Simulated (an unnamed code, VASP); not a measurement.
# Cross-check of Al4P (P/Al(100)) between VASP and the unnamed code, part 2 of 2

Wanted: the spread between two codes on one cell, functional and k mesh. Of the first pair: The structure shown is the start of the unnamed-code relaxation below; VASP solves that cell, so the two are compared at the walk's first step.

VASP 6.6.1 and the unnamed code.

So far. Step 4 (Side by side): The forces differ by 3.4 meV/Å r.m.s., which is 0.4 % of the r.m.s. force of 0.782 eV/Å (both taken over all components). Where the cell holds vacuum, a pressure given here is an average over it and none of the material.

## Step 5: unnamed code: relaxation, PBE

Level of this step: the unnamed code beside VASP: Kohn-Sham DFT, plane waves, PBE (unnamed code).

The two programs are compared at the cell with which this relaxation starts, whose forces are those of its first step. This pair takes another composition, Al16P, with 17 atoms.

The structure compared here is the start of the unnamed-code relaxation; VASP solves that cell, so the two are compared at the walk's first step.

Contents of input.yaml:

```yaml
crystal:
  lattice:
    - [5.7275649276, 0.0, 0.0]
    - [0.0, 5.7275649276, 0.0]
    - [0.0, 0.0, 25.2751578101]
  atoms:
    - { symbol: Al, position: [0.25, 0.25, 0.3560808628] }
    - { symbol: Al, position: [0.0, 0.0, 0.4361990569] }
    - { symbol: Al, position: [0.25, 0.25, 0.5156973654] }
    - { symbol: Al, position: [0.0, 0.0, 0.5968663091] }
    - { symbol: Al, position: [0.25, 0.75, 0.3560808628] }
    - { symbol: Al, position: [0.0, 0.5, 0.4361990569] }
    - { symbol: Al, position: [0.25, 0.75, 0.5156973654] }
    - { symbol: Al, position: [0.0, 0.5, 0.5968663091] }
    - { symbol: Al, position: [0.75, 0.25, 0.3560808628] }
    - { symbol: Al, position: [0.5, 0.0, 0.4361990569] }
    - { symbol: Al, position: [0.75, 0.25, 0.5156973654] }
    - { symbol: Al, position: [0.5, 0.0, 0.5968663091] }
    - { symbol: Al, position: [0.75, 0.75, 0.3560808628] }
    - { symbol: Al, position: [0.5, 0.5, 0.4361990569] }
    - { symbol: Al, position: [0.75, 0.75, 0.5156973654] }
    - { symbol: Al, position: [0.5, 0.5, 0.5968663091] }
    - { symbol: P, position: [0.25, 0.25, 0.6439191372] }
kpoints:
  mp_grid: { grid: [6, 6, 1] }
hamiltonian:
  xc: pbe
scf:
  occupations: { method: fermi_dirac, width: 0.1 }
  convergence: { dr2_threshold: 1.0e-08 }
efield:
  axis: 3
  dipole_correction: true
  ramp_position: 0.97
  ramp_width: 0.06
relax:
  f_tol: 0.02
  max_steps: 60
  constraints: [{ sites: [0, 1, 4, 5, 8, 9, 12, 13] }]
output:
  dos: { projected: true, e_range: [-8, 4] }
  write_potential: true
  write_density: true
  volumetric_format: npy
  elf: true
```

Started as:

```console
dft run input.yaml --threads 2 --pin off --max-ram 4096MiB --backend cpu --events-out ev --progress --plain --runs-dir out
```

Numbers of over 12 decimals in the logs are rounded to 6 here.

Output:

```text
[...]
Crystal: 17 atoms, lattice volume = 829.152 Å³
Basis set: ecut = 420 eV, 16337 PW (Γ), exchange–correlation on 80×80×360 points (8 copies of the dense FFT grid, shifted against one another)
Bands: 44, of which v1, the nominal top of the filled ones, is band 27 counted from 1 (26 counted from 0)
Symmetry: 8 space group operations
[...]
- { symbol: Al, position: [0.25, 0.75, 0.519429] }
    - { symbol: Al, position: [-0.00398106, 0.503981, 0.599158] }
[...]
- { symbol: Al, position: [0.75, 0.75, 0.356081] }
    - { symbol: Al, position: [0.5, 0.5, 0.436199] }
    - { symbol: Al, position: [0.75, 0.75, 0.512829] }
    - { symbol: Al, position: [0.503981, 0.503981, 0.599158] }
    - { symbol: P, position: [0.25, 0.25, 0.656054] }
[key lines of the parts left out:]
SCF converged after 6 iterations
Free energy (F): -9352.761438 eV
Fermi energy:    -0.305595 eV
Dipole field:    D = -0.018293 V/Å  (p = -0.083822 e·Å, saw-weighted, corrected)
Work function:   Φ+ = 4.8445 eV   Φ− = 4.3821 eV
```

The job ended after 69 s (2 threads of Arm Neoverse V1, shared host; peak memory 1 GiB).

## Step 6: VASP: single point, PBE, start cell, pair 2

The same cell, functional, mesh and smearing now go to VASP, with its own data sets.

Contents of INCAR:

```
SYSTEM = Al16P
PREC = Accurate
ENCUT = 400
EDIFF = 1E-06
NELM = 120
ISMEAR = -1
SIGMA = 0.1
LREAL = .FALSE.
ALGO = Normal
GGA = PE
NBANDS = 43
LORBIT = 11
LWAVE = .FALSE.
LCHARG = .FALSE.
ISIF = 2
LDIPOL = .TRUE.
IDIPOL = 3
DIPOL = 0.5 0.5 0.486
LVHAR = .TRUE.
LASPH = .TRUE.
GGA_COMPAT = .FALSE.
NELMDL = -8
KPAR = 4
```

Contents of POSCAR:

```
Al16P
1.0
    5.7275649276      0.0000000000      0.0000000000
    0.0000000000      5.7275649276      0.0000000000
    0.0000000000      0.0000000000     25.2751578101
Al P
16 1
Direct
    0.2499999595      0.2499999595      0.3560808628
    1.0000000000      1.0000000000      0.4361990569
    0.2499999595      0.2499999595      0.5156973538
    1.0000000000      1.0000000000      0.5968663030
    0.2499999595      0.7499999595      0.3560808628
    1.0000000000      0.4999999190      0.4361990569
    0.2499999595      0.7499999595      0.5156973538
    1.0000000000      0.4999999190      0.5968663030
    0.7499999595      0.2499999595      0.3560808628
    0.4999999190      1.0000000000      0.4361990569
    0.7499999595      0.2499999595      0.5156973538
    0.4999999190      1.0000000000      0.5968663030
    0.7499999595      0.7499999595      0.3560808628
    0.4999999190      0.4999999190      0.4361990569
    0.7499999595      0.7499999595      0.5156973538
    0.4999999190      0.4999999190      0.5968663030
    0.2499999595      0.2499999595      0.6439191447
```

Contents of KPOINTS:

```
Automatic mesh
0
Gamma
6 6 1
0 0 0
```

The projector-augmented-wave data sets are Al and P (PBE family, release 64).

Started as:

```console
mpirun -np 4 vasp_std
```

Output:

```text
[banner, memory and clock lines left out]
running    4 mpi-ranks, on    1 nodes
[...]
|                                                                             |
|               ----> ADVICE to this user running VASP <----                  |
|                                                                             |
|     You have a (more or less) 'large supercell' and for larger cells it     |
|     might be more efficient to use real-space projection operators.         |
|     Therefore, try LREAL= Auto in the INCAR file.                           |
|     Mind: For very accurate calculation, you might also keep the            |
|     reciprocal projection scheme (i.e. LREAL=.FALSE.).                      |
|                                                                             |

 LDA part: xc-table for (Slater+PW92), standard interpolation
 POSCAR, INCAR and KPOINTS ok, starting setup
[...]
entering main loop
       N       E                     dE             d eps       ncg     rms          rms(c)
DAV:   1     0.174413276238E+03    0.17441E+03   -0.13920E+04   860   0.705E+02
DAV:   2    -0.488555014120E+02   -0.22327E+03   -0.21328E+03  1165   0.145E+02
DAV:   3    -0.639728100765E+02   -0.15117E+02   -0.14639E+02  1109   0.361E+01
DAV:   4    -0.646142807935E+02   -0.64147E+00   -0.63953E+00  1272   0.851E+00
[...]
DAV:  29    -0.619702940062E+02   -0.47170E-05   -0.17433E-07   608   0.118E-03    0.475E-04
DAV:  30    -0.619702971823E+02   -0.31761E-05   -0.14641E-07   649   0.923E-04    0.296E-04
DAV:  31    -0.619702977839E+02   -0.60159E-06   -0.30578E-08   608   0.581E-04
   1 F= -.61970298E+02 E0= -.61846474E+02  d E =-.247647E+00
```

OUTCAR, selected parts (step 6):

```text
  Total       -5.1329972     -5.1329972      5.6903317     -0.0000000      0.0000000      0.0000000
  in kB       -9.9185386     -9.9185386     10.9954814     -0.0000000      0.0000000      0.0000000
  external PRESSURE =      -2.9471986 kB  Pullay stress =       0.0000000 kB

 POSITION                                       TOTAL-FORCE (eV/Angst)
 -----------------------------------------------------------------------------------
      1.43189      1.43189      9.00000        -0.000000     -0.000000     -0.240569
      0.00000      0.00000     11.02500        -0.066314     -0.066314      0.011848
      1.43189      1.43189     13.03433         0.000000      0.000000     -0.037338
      0.00000      0.00000     15.08589        -0.650035     -0.650035     -0.484728
      1.43189      4.29567      9.00000         0.000000      0.000000     -0.152259
      0.00000      2.86378     11.02500        -0.066314      0.066314      0.011848
      1.43189      4.29567     13.03433         0.000000      0.000000      0.253227
      0.00000      2.86378     15.08589        -0.650035      0.650035     -0.484728
      4.29567      1.43189      9.00000         0.000000      0.000000     -0.152259
      2.86378      0.00000     11.02500         0.066314     -0.066314      0.011848
      4.29567      1.43189     13.03433         0.000000     -0.000000      0.253227
      2.86378      0.00000     15.08589         0.650035     -0.650035     -0.484728
      4.29567      4.29567      9.00000         0.000000      0.000000     -0.006871
      2.86378      2.86378     11.02500         0.066314      0.066314      0.011848
[...]
-----------------------------------------------------------------------------------
    total drift:                                0.000000      0.000000     -0.000277

  FREE ENERGIE OF THE ION-ELECTRON SYSTEM (eV)
  ---------------------------------------------------
  free  energy   TOTEN  =       -61.9702977839 eV

  energy  without entropy=      -61.7226503037  energy(sigma->0) =      -61.84647404

[... 3 further parts left out ...]
[key lines of the parts left out:]
E-fermi :  -0.2801
```

## Step 7: Comparison

Forces on 7 of the 17 atoms, those with the largest forces and the largest differences (eV/Å; atoms numbered as in POSCAR):

```csv
atom,"unnamed code x, y, z","VASP x, y, z"
Al4,"-0.656, -0.656, -0.488","-0.650, -0.650, -0.485"
Al7,"0.000, 0.000, 0.254","0.000, 0.000, 0.253"
Al8,"-0.656, 0.656, -0.488","-0.650, 0.650, -0.485"
Al12,"0.656, -0.656, -0.488","0.650, -0.650, -0.485"
Al15,"0.000, 0.000, -0.362","0.000, 0.000, -0.365"
Al16,"0.656, 0.656, -0.488","0.650, 0.650, -0.485"
P17,"0.000, 0.000, 2.352","0.000, 0.000, 2.339"
```

The forces differ by 3.2 meV/Å r.m.s., which is 0.7 % of the r.m.s. force of 0.447 eV/Å (both taken over all components). Where the cell holds vacuum, a pressure given here is an average over it and none of the material.

## Step 8: unnamed code: relaxation, PBE

This run makes the geometry at which the two programs are then compared.

The structure compared here is the end of the unnamed-code relaxation.

This is the run of step 5 again, met here at its other cell.

## Step 9: VASP: single point, PBE, relaxed atoms in a fixed cell, pair 3

The same cell, functional, mesh and smearing now go to VASP, with its own data sets.

Edit INCAR of step 6 so:

```diff
@@ -17,3 +17,3 @@
 IDIPOL = 3
-DIPOL = 0.5 0.5 0.486
+DIPOL = 0.5 0.5 0.487
 LVHAR = .TRUE.
```

Contents of POSCAR:

```
Al16P
1.0
    5.7275649276      0.0000000000      0.0000000000
    0.0000000000      5.7275649276      0.0000000000
    0.0000000000      0.0000000000     25.2751578101
Al P
16 1
Direct
    0.2500000000      0.2500000000      0.3560808628
    0.0000000000      0.0000000000      0.4361990569
    0.2500000000      0.2500000000      0.5176677810
    0.9960189444      0.9960189444      0.5991581523
    0.2500000000      0.7500000000      0.3560808628
    0.0000000000      0.5000000000      0.4361990569
    0.2500000000      0.7500000000      0.5194289218
    0.9960189444      0.5039810556      0.5991581523
    0.7500000000      0.2500000000      0.3560808628
    0.5000000000      0.0000000000      0.4361990569
    0.7500000000      0.2500000000      0.5194289218
    0.5039810556      0.9960189444      0.5991581523
    0.7500000000      0.7500000000      0.3560808628
    0.5000000000      0.5000000000      0.4361990569
    0.7500000000      0.7500000000      0.5128285828
    0.5039810556      0.5039810556      0.5991581523
    0.2500000000      0.2500000000      0.6560538879
```

KPOINTS is that of step 6.

Started as:

```console
mpirun -np 4 vasp_std
```

Output:

```text
[banner, memory and clock lines left out]
running    4 mpi-ranks, on    1 nodes
[...]
[... a notice as in an earlier step ...]

 LDA part: xc-table for (Slater+PW92), standard interpolation
 POSCAR, INCAR and KPOINTS ok, starting setup
[...]
entering main loop
       N       E                     dE             d eps       ncg     rms          rms(c)
DAV:   1     0.168627050103E+03    0.16863E+03   -0.13879E+04   860   0.705E+02
DAV:   2    -0.497639444221E+02   -0.21839E+03   -0.20858E+03  1162   0.143E+02
DAV:   3    -0.640549703794E+02   -0.14291E+02   -0.13821E+02  1104   0.351E+01
DAV:   4    -0.646717007883E+02   -0.61673E+00   -0.61463E+00  1280   0.833E+00
[...]
DAV:  28    -0.623521840571E+02   -0.63042E-05   -0.22796E-07   675   0.117E-03    0.431E-04
DAV:  29    -0.623521880350E+02   -0.39778E-05   -0.18382E-07   661   0.925E-04    0.196E-04
DAV:  30    -0.623521883515E+02   -0.31651E-06   -0.19504E-08   552   0.494E-04
   1 F= -.62352188E+02 E0= -.62236101E+02  d E =-.232175E+00
```

Hardware: 4 MPI ranks of Intel Xeon Platinum 8375C at 2.90GHz (Ice Lake), shared host.

Parts of OUTCAR (step 9):

```text
  Total       -8.4841617     -8.4841617      0.8716210      0.0000000      0.0000000      0.0000000
  in kB      -16.3940253    -16.3940253      1.6842415      0.0000000      0.0000000      0.0000000
  external PRESSURE =     -10.3679364 kB  Pullay stress =       0.0000000 kB

 POSITION                                       TOTAL-FORCE (eV/Angst)
 -----------------------------------------------------------------------------------
      1.43189      1.43189      9.00000         0.000000     -0.000000     -0.239157
      0.00000      0.00000     11.02500         0.029015      0.029015      0.104448
      1.43189      1.43189     13.08413         0.000000     -0.000000      0.003281
      5.70476      5.70476     15.14382         0.014310      0.014310      0.006972
      1.43189      4.29567      9.00000         0.000000     -0.000000     -0.106673
      0.00000      2.86378     11.02500         0.029015     -0.029015      0.104448
      1.43189      4.29567     13.12865         0.000000     -0.000000     -0.004050
      5.70476      2.88658     15.14382         0.014310     -0.014310      0.006972
      4.29567      1.43189      9.00000         0.000000     -0.000000     -0.106673
      2.86378      0.00000     11.02500        -0.029015      0.029015      0.104448
      4.29567      1.43189     13.12865         0.000000     -0.000000     -0.004050
      2.88658      5.70476     15.14382        -0.014310      0.014310      0.006972
      4.29567      4.29567      9.00000         0.000000     -0.000000      0.031455
      2.86378      2.86378     11.02500        -0.029015     -0.029015      0.104448
[...]
-----------------------------------------------------------------------------------
    total drift:                               -0.000000     -0.000000     -0.000217

  FREE ENERGIE OF THE ION-ELECTRON SYSTEM (eV)
  ---------------------------------------------------
  free  energy   TOTEN  =       -62.3521883515 eV

  energy  without entropy=      -62.1200129833  energy(sigma->0) =      -62.23610067

[... 2 parts as in an earlier step ...]

[... 1 further part left out ...]
[key lines of the parts left out:]
E-fermi :  -0.3029
```

## Step 10: Differences

The two programs side by side:

```
                                   quantity  unnamed  VASP  difference
 work function, lower of the two faces (eV)    4.38  4.38        0.00
work function, higher of the two faces (eV)    4.84  4.84       +0.01
```

Forces on 10 of the 17 atoms, those with the largest forces and the largest differences (eV/Å; atoms numbered as in POSCAR):

```
atom        unnamed x, y, z           VASP x, y, z
 Al1   0.000, 0.000, -0.239   0.000, 0.000, -0.239
 Al2    0.029, 0.029, 0.105    0.029, 0.029, 0.104
 Al4    0.011, 0.011, 0.005    0.014, 0.014, 0.007
 Al5   0.000, 0.000, -0.108   0.000, 0.000, -0.107
 Al6   0.029, -0.029, 0.105   0.029, -0.029, 0.104
 Al8   0.011, -0.011, 0.005   0.014, -0.014, 0.007
 Al9   0.000, 0.000, -0.108   0.000, 0.000, -0.107
Al10   -0.029, 0.029, 0.105   -0.029, 0.029, 0.104
Al14  -0.029, -0.029, 0.105  -0.029, -0.029, 0.104
 P17    0.000, 0.000, 0.010   0.000, 0.000, -0.001
```

The forces differ by 2.2 meV/Å r.m.s., which is 4.3 % of the r.m.s. force of 0.051 eV/Å (both taken over all components). Where the cell holds vacuum, a pressure given here is an average over it and none of the material.

## Step 11: Summary of results

```json
{
  "r.m.s. force difference (single point, PBE, start cell, pair 1)": "0.44 % of the r.m.s. force",
  "r.m.s. force difference (single point, PBE, start cell, pair 2)": "0.73 % of the r.m.s. force",
  "r.m.s. force difference (single point, PBE, relaxed atoms in a fixed cell, pair 3)": "2.2 meV/Å"
}
```

In words: The r.m.s. force difference is 0.73 % of the r.m.s. force (single point, PBE, start cell, pair 2), within the 3 % picked in this series as the mark of a large difference. 5 further pairs of this series are not shown here. Such differences can come from data sets, numerical settings and the points named under the comparisons, not from the functional's error against experiment.

[Lines on the potential files, build, host, timing and source positions are cut from VASP's logs without a mark.]

[Logs are printed without paths, hosts, clocks, repeated set-up lines and the standing remarks that a program may print on its own settings, such as how far it seeks lower states.]

[Hosts, paths, dates, database ids (printed as entryN), source tags and the programs' standing remarks are cut or masked in the printed files.]

[VASP runs that did not converge can be left out without a line of their own.]
